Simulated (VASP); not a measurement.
# From one sheet to two: 1T-CdI2 monolayer, part 2 of 2

What are the lattice, gap and band positions of 1T-CdI2 monolayer, and what does a second sheet change?

VASP 6.6.1, plane waves and PAW; the level of theory is named at each step.

So far. Step 12 (A rigid stacking): Energy at zero smearing: 3.10159 eV.

## 13. Relaxing the bilayer

The lowest stacking relaxes at the monolayer's lattice.

File INCAR:

```
SYSTEM = CdI2
PREC = Normal
ENCUT = 360
EDIFF = 1E-07
NELM = 120
ISMEAR = 0
SIGMA = 0.03
LREAL = .FALSE.
ALGO = Fast
GGA = MK
AGGAC = 0
LUSE_VDW = .TRUE.
PARAM1 = 0.1234
PARAM2 = 1
LASPH = .TRUE.
NBANDS = 32
LORBIT = 11
LWAVE = .FALSE.
LCHARG = .FALSE.
KPAR = 4
IBRION = 2
NSW = 70
ISIF = 2
EDIFFG = -0.004
POTIM = 0.8
MAXMIX = 40
IDIPOL = 3
LDIPOL = .TRUE.
DIPOL = 0.5 0.5 0.5
```

File POSCAR:

```
CdI2
1.0
    4.2308359872      0.0000000000      0.0000000000
   -2.1154179936      3.6640114442      0.0000000000
    0.0000000000      0.0000000000     27.0779493168
Cd I
2 4
Direct
    0.0000000000      0.0000000000      0.3783332000
    0.0000000000      0.0000000000      0.6216668000
    0.3333333300      0.6666666700      0.3139085600
    0.6666666700      0.3333333300      0.4427578500
    0.3333333300      0.6666666700      0.5572421500
    0.6666666700      0.3333333300      0.6860914400
```

File KPOINTS:

```
Automatic mesh
0
Gamma
9 9 1
0 0 0
```

The projector-augmented-wave data sets are Cd and I (PBE family, release 64).

On the command line:

```console
$ mpirun -np 4 vasp_std
```

It took 16 min on 4 MPI ranks of Intel Xeon 6975P-C (Granite Rapids), shared host; peak memory 2.2 GiB; 50 min of CPU time.

Relaxation path:

| step | energy less that of the first step (eV) | largest force (eV/Å) |
| --- | --- | --- |
| 1 | 0.0000 | 0.1380 |
| 2 | -0.0025 | 0.0867 |
| 3 | -0.0044 | 0.0907 |
| 4 | -0.0063 | 0.0583 |
| 5 | -0.0095 | 0.1186 |
| 6 | -0.0110 | 0.1049 |
| 7 | -0.0148 | 0.0656 |
| 8 | -0.0190 | 0.0458 |
| 9 | -0.0154 | 0.1624 |
| 10 | -0.0197 | 0.0768 |
| 11 | -0.0211 | 0.0408 |
| 12 | -0.0217 | 0.0449 |
| 13 | -0.0222 | 0.0156 |
| 14 | -0.0222 | 0.0024 |

The atoms that moved most (Å):

```csv
atom,dx,dy,dz,length
I3,0.000,0.000,-0.158,0.158
I6,0.000,0.000,0.158,0.158
Cd2,0.000,0.000,0.157,0.157
Cd1,0.000,0.000,-0.157,0.157
I4,0.000,0.000,-0.154,0.154
I5,0.000,0.000,0.154,0.154
```

Final coordinates:

```xyz
6
Lattice="4.2308 0.0000 0.0000 -2.1154 3.6640 0.0000 0.0000 0.0000 27.0779" Properties=species:S:1:pos:R:3
Cd    0.0000    0.0000   10.0879
Cd    0.0000    0.0000   16.9901
I     0.0000    2.4427    8.3417
I     2.1154    1.2213   11.8347
I     0.0000    2.4427   15.2433
I     2.1154    1.2213   18.7362
```

This step gave:

```
electronic steps               : 212
free energy (TOTEN)            : 3.079 eV
Fermi energy                   : -1.978 eV
dipole moment                  : 0, 0, 0 e·Å
gap on the k-mesh              : 2.291 eV
least direct gap on the k-mesh : 2.483 eV
```

The run ended after 14 ionic steps, 0.022 eV below its first step, once the forces on the free atoms met EDIFFG = -0.004.

## 14. Levels and bands of the bilayer

The same static run as for one sheet shows what the neighbour does to the levels.

Changes to INCAR since step 13:

```diff
@@ -3,3 +3,3 @@
 ENCUT = 360
-EDIFF = 1E-07
+EDIFF = 1E-06
 NELM = 120
@@ -20,8 +20,2 @@
 KPAR = 4
-IBRION = 2
-NSW = 70
-ISIF = 2
-EDIFFG = -0.004
-POTIM = 0.8
-MAXMIX = 40
 IDIPOL = 3
@@ -29 +23,4 @@
 DIPOL = 0.5 0.5 0.5
+LVHAR = .TRUE.
+LVACPOTAV = .TRUE.
+NEDOS = 1500
```

File POSCAR:

```
CdI2
1.0
    4.2308359872      0.0000000000      0.0000000000
   -2.1154179936      3.6640114442      0.0000000000
    0.0000000000      0.0000000000     27.0779493168
Cd I
2 4
Direct
    0.0000000000      0.0000000000      0.3725496282
    0.0000000000      0.0000000000      0.6274503718
    0.3333333300      0.6666666700      0.3080629498
    0.6666666700      0.3333333300      0.4370592419
    0.3333333300      0.6666666700      0.5629407581
    0.6666666700      0.3333333300      0.6919370502
```

KPOINTS is that of step 13.

File KPOINTS_OPT:

```
Line mode
14
Line-mode
Reciprocal
  0.00000000   0.00000000   0.00000000 GAMMA
  0.50000000   0.00000000   0.00000000 M

  0.50000000   0.00000000   0.00000000 M
  0.33333333   0.33333333   0.00000000 K

  0.33333333   0.33333333   0.00000000 K
  0.00000000   0.00000000   0.00000000 GAMMA
```

On the command line:

```console
$ mpirun -np 4 vasp_std
```

Wall time 79 s (4 MPI ranks); peak memory 2.1 GiB.

This step gave:

| Item | Value |
| --- | --- |
| electronic steps | 22 |
| Fermi energy | -1.977 eV |
| least gap on mesh and path | 2.249 eV |
| least direct gap on mesh and path | 2.451 eV |
| vacuum levels | 4.235, 4.235 eV |
| ionisation potentials of the upper and lower face | 6.352, 6.352 eV |
| electron affinities of the upper and lower face | 4.103, 4.103 eV |

The electronic bands at the labelled points (eV, zero at the valence-band top; v1 is the highest filled band, c1 the lowest empty one):

```csv
point,v4,v3,v2,v1,c1,c2,c3,c4
Γ,-0.08,-0.08,-0.01,-0.01,2.55,3.14,4.51,4.52
0.54 of the way,-0.85,-0.37,-0.22,-0.09,2.89,3.19,4.99,5.21
M,-0.64,-0.52,-0.37,-0.20,2.25,2.42,4.94,4.99
0.54 of the way,-0.83,-0.76,-0.53,-0.41,2.69,2.82,5.45,5.83
K,-0.91,-0.91,-0.49,-0.49,2.71,3.11,5.65,5.65
0.54 of the way,-0.59,-0.53,-0.49,-0.21,3.23,3.28,5.46,5.49
Γ,-0.08,-0.08,-0.01,-0.01,2.55,3.14,4.51,4.52
```

Of the projections kept (Cd, I), the largest for each band there; the rest of the weight can lie on other orbitals:

```csv
point,v4,v3,v2,v1,c1,c2,c3,c4
Γ,I 0.93,I 0.93,I 0.93,I 0.93,I 0.52,I 0.56,I 0.52,I 0.55
M,I 0.90,I 0.92,I 0.93,I 0.93,Cd 0.58,Cd 0.55,I 0.70,I 0.60
K,I 0.92,I 0.92,I 0.93,I 0.93,Cd 0.54,Cd 0.50,I 0.60,I 0.60
Γ,I 0.93,I 0.93,I 0.93,I 0.93,I 0.52,I 0.56,I 0.52,I 0.55
```

Zero at the Fermi level. Table of planar average of the electrostatic potential by height:

| height (Å) | planar average of the electrostatic potential (eV) |
| --- | --- |
| 0 | 6.21 |
| 1 | 6.21 |
| 2 | 6.21 |
| 3 | 6.21 |
| 4 | 6.21 |
| 5 | 6.21 |
| 6 | 6.15 |
| 7 | 5.19 |
| 8 | -7.76 |
| 9 | -3.83 |
| 10 | -0.502 |
| 11 | -1.53 |
| 12 | -9.80 |
| 13 | 4.49 |
| 14 | 4.78 |
| 15 | -9.04 |
| 16 | -2.41 |
| 17 | -0.514 |
| 18 | -2.71 |
| 19 | -8.82 |
| 20 | 4.93 |
| 21 | 6.14 |
| 22 | 6.21 |
| 23 | 6.21 |
| 24 | 6.21 |
| 25 | 6.21 |
| 26 | 6.21 |

Density of states in the PAW spheres, an atom over height of the layer and energy from the Fermi level.

Values in states/eV, 22 rows by 6 columns, each cell a mean:
```
0.00 0.00 0.00 0.00 0.00 0.00
0.00 0.00 0.00 0.00 0.00 0.00
0.14 0.02 0.17 0.17 0.02 0.14
0.85 0.11 0.83 0.83 0.11 0.85
1.81 0.30 2.24 2.24 0.30 1.81
1.28 0.19 1.10 1.10 0.19 1.28
1.10 0.15 0.79 0.79 0.15 1.10
0.86 0.14 0.71 0.71 0.14 0.86
1.00 0.18 0.87 0.87 0.18 1.00
0.79 0.17 0.81 0.81 0.17 0.79
0.72 0.18 0.75 0.75 0.18 0.72
0.27 0.09 0.35 0.35 0.09 0.27
0.34 0.10 0.38 0.38 0.10 0.34
0.42 0.12 0.48 0.48 0.12 0.42
0.17 0.05 0.18 0.18 0.05 0.17
0.11 0.11 0.10 0.10 0.11 0.11
0.42 0.50 0.45 0.45 0.50 0.42
0.55 0.77 0.62 0.62 0.77 0.55
0.06 0.08 0.06 0.06 0.08 0.06
0.00 0.00 0.00 0.00 0.00 0.00
0.00 0.00 0.00 0.00 0.00 0.00
0.00 0.00 0.00 0.00 0.00 0.00
```
Columns: height of the layer (Å) from 8.3 to 18.7 (not evenly spaced); rows upwards: energy from the Fermi level (eV) from -4.9 to 0.5.

The map of layer states is cut here 0.5 eV above the Fermi level, so it leaves out the states above that, and it starts at -5 eV, leaving out a taller peak below that would set the scale.

The vacuum level lies 6.35 eV above the highest filled level at the upper face; both faces agree, as the slab has next to no dipole.

The program found no field-free point at its default tolerance, but its printed level agrees with the flat part of the planar average.

## 15. Derived quantities

This step: monolayer and bilayer, optB86b-vdW; plane waves and PAW (VASP 6.6.1).

This step runs nothing: it gathers the runs above.

This step gave:

| Item | Value |
| --- | --- |
| polarisability per area of the slab or monolayer | 0.4386 Å |
| gap with spin orbit | 2.032 eV |
| binding energy | -15.66 meV/Å² |
| interlayer gap | 3.409 Å |
| bilayer gap | 2.249 eV |
| bilayer level below vacuum | 6.352 eV |
| lattice a | 4.231 Å |
| lattice b | 4.231 Å |
| thickness | 3.489 Å |
| monolayer gap | 2.350 eV |
| ionisation potential at the upper face | 6.381 eV |

VASP counts both for electrons: a positive EFIELD is a field along -c, and a positive dipole, in electrons times A, points along -c. Field, by row:

```
EFIELD (eV/Å)  dipole along z of the monolayer (e Å)  energy change of the monolayer (eV)
         -0.1                               -0.04722                            -0.002364
            0                                      0                                    0
          0.1                                0.04722                            -0.002364
```

Rigid sheets, 3.1 Å apart. Stackings, by row:

```csv
stacking,energy above the lowest (meV/Å²)
"same orientation, shift 0.00 0.00",0
"turned by 180 degrees, shift 0.33 0.67",0.02991
"same orientation, shift 0.67 0.33",0.607
"same orientation, shift 0.33 0.67",40.65
"turned by 180 degrees, shift 0.00 0.00",41.87
```

The polarisability is the slope of the dipole against the field, as a volume for each unit of area.

## 16. Summary of results

* lattice a: 4.23 Å
* monolayer gap: 2.35 eV
* gap with spin orbit: 2.03 eV
* binding energy: -15.7 meV/Å²
* interlayer gap: 3.41 Å
* bilayer gap: 2.25 eV
* polarisability per area of the slab or monolayer: 0.439 Å

The monolayer relaxes to a = 4.231 Å and has a gap of 2.35 eV (2.03 eV with spin-orbit coupling). The ionisation potential is 6.38 eV at both faces. Of 5 rigid stackings the lowest has the upper sheet in the same orientation and shifted by (0.00, 0.00) in cell vectors, and the highest lies 41.9 meV/Å² above it. Relaxed, the sheets lie 3.41 Å apart and bind by 15.7 meV/Å². The next stacking lies close, and only the lowest was relaxed, so the order could change. The second sheet narrows the gap, to 2.25 eV. All runs are without spin polarisation. The bilayer keeps the monolayer's lattice, and only high-symmetry stackings were tried. Semilocal gaps are too small. Levels against the vacuum, binding and the bilayer's gap are without spin-orbit coupling.

[Lines on the potential files, build, host, timing and source positions are cut from VASP's logs without a mark.]

[Logs are printed without paths, hosts, clocks, repeated set-up lines and the standing remarks that a program may print on its own settings, such as how far it seeks lower states.]

[Hosts, paths, dates, database ids (printed as entryN), source tags and the programs' standing remarks are cut or masked in the printed files.]

[Runs that stopped without an error message from VASP are left out.]

[In band tables of VASP the shares of atoms and orbitals are scaled to a sum of 1 inside the atoms' spheres.]
